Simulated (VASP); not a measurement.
ZrInS (a cell with a defect), 6 atoms in the cell. The cell holds a defect, 6 atoms: a = 3.860 Å, b = 3.803 Å, c = 8.409 Å, α = 90.43°, β = 90.23°, γ = 90.11°. The cell was built by a generator and needn't be a form met in nature.

- Program: VASP 6.6.1
- Task: single point
- Functional: PBE
- Potentials or basis: VASP PAW PBE potentials, release 64 (Zr_sv, S, In_d)
- Cutoff: 520 eV
- k mesh: 4 × 4 × 2
- Occupations: methfessel-paxton, width 0.15 eV
- Spin: collinear spin, zero start
- Starting moments: [0.0, 0.0, 0.0, 0.0, 0.0, 0.0] μB
- Dipole correction: no
- Further INCAR settings: ALGO = Normal; EDIFF = 1e-07; NBANDS = 44

Potentials or basis: VASP PAW PBE potentials, release 64 (Zr_sv, S, In_d).

The run is started by

```sh
$ cat potpaw_PBE.64/Zr_sv/POTCAR potpaw_PBE.64/S/POTCAR potpaw_PBE.64/In_d/POTCAR > POTCAR
$ mpirun -np 1 vasp_std > vasp.out
```

Hardware: 1 thread of Intel(R) Xeon(R) Platinum 8488C (Sapphire Rapids), on a shared host.

Question: Estimate the wall time of this run.

Answer: It took 3.5 min on 1 thread of Intel(R) Xeon(R) Platinum 8488C (Sapphire Rapids) (shared host), peak memory 0.35 GiB. Counts: scf iterations 17, k points 20.
